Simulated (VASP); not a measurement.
An input for the unnamed code (written as the equivalent of a VASP run, and not itself run):

Unnamed-code input:
```yaml
crystal:
  lattice:
    - [0.0000000, 1.8899010, 1.8899010]
    - [1.8899010, 0.0000000, 1.8899010]
    - [1.8899010, 1.8899010, 0.0000000]
  atoms:
    - { symbol: Ru, position: [0.0000000, 0.0000000, 0.0000000] }
kpoints:
  mp_grid: { grid: [15, 15, 15] }
hamiltonian:
  xc: r2scan
  pseudopotentials: { kind: paw }
scf:
  occupations: { method: methfessel_paxton, width: 0.1 }
  max_iter: 100
relax:
  max_steps: 60
  f_tol: 0.01
  cell: {}
output: { forces: true, stress: true, eigenvalues: true }
```

Question: Write the VASP files for the same calculation (r2SCAN).

Answer: One answer among several that fit: 
**POSCAR**
```
Ru
1
    0.0000000000     1.8899010000     1.8899010000
    1.8899010000     0.0000000000     1.8899010000
    1.8899010000     1.8899010000     0.0000000000
Ru
1
Direct
  0.0000000000   0.0000000000   0.0000000000
```

File KPOINTS:
```
kpoints
0
gamma
15 15 15
0 0 0
```

INCAR:
```
ALGO = Normal
EDIFF = 1E-6
EDIFFG = -0.01
ENCUT = 400
IBRION = 2
ISIF = 3
ISMEAR = 1
LASPH = .True.
LCHARG = .False.
LMAXMIX = 4
LMIXTAU = .True.
LREAL = .False.
LWAVE = .False.
METAGGA = R2SCAN
NELM = 100
NSW = 60
PREC = Accurate
SIGMA = 0.1
SYSTEM = Ru
```

POTCAR, in this order: Ru_pv (PBE.64 set). Program: vasp_std.

What does not carry over: each code has its own PAW files, so the cut-off isn't converted (ENCUT is set for VASP's; basis.ecutwfc is left out, and the unnamed code then takes the one that its files recommend); the unnamed code stops its SCF on the density residual and VASP on the energy change (EDIFF).

The structure was generated: Ru was put into the fcc type (Fm-3m), which need not be its known phase. This run relaxes it. Symmetry was kept, so distortions that lower it aren't found.
